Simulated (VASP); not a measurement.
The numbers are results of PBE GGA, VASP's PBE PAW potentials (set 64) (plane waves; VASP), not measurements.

VASP ran on this input.

File KPOINTS:
```
Automatic mesh
0
Gamma
8 8 8
0 0 0
```

**POSCAR**
```
NiO
1
    4.2636000000     2.1318000000     2.1318000000
    2.1318000000     4.2636000000     2.1318000000
    2.1318000000     2.1318000000     4.2636000000
Ni O
2 2
Direct
  0.0000000000   0.0000000000   0.0000000000
  0.5000000000   0.5000000000   0.5000000000
  0.2500000000   0.2500000000   0.2500000000
  0.7500000000   0.7500000000   0.7500000000
```

INCAR:
```
SYSTEM = NiO
PREC = Accurate; ENCUT = 520; LREAL = .FALSE.
LASPH = .TRUE.
EDIFF = 1E-6; NELM = 100; ALGO = Normal
LMAXMIX = 4
ISMEAR = 0; SIGMA = 0.05
GGA = PE
ISPIN = 2; MAGMOM = 4*0
ISIF = 2
LWAVE = .FALSE.; LCHARG = .FALSE.; LORBIT = 10
```

POTCAR, in this order: Ni O (PBE.64 set). Program: vasp_std.

Task: What will the output report for the number of irreducible k-points (NKPTS), number of bands (NBANDS), largest plane-wave count, number of space-group operations, FFT grid (NGX, NGY, NGZ)?

Result: 
```yaml
number of irreducible k-points (NKPTS): 65
number of bands (NBANDS): 20
largest_plane_wave_count: 1075
number_of_space_group_operations: 12
FFT grid (NGX, NGY, NGZ): 40 × 40 × 40
```

The compound is NiO in the rock salt structure, in the doubled cell that AFM-II order needs, but run here without magnetic moments. The cell was not relaxed at this level. The k-mesh is coarse (spacing up to 0.31 per Å, 2π included). The run is one of a series of settings (MAGMOM = 0 0 0 0 against the base run), some of them coarse on purpose.
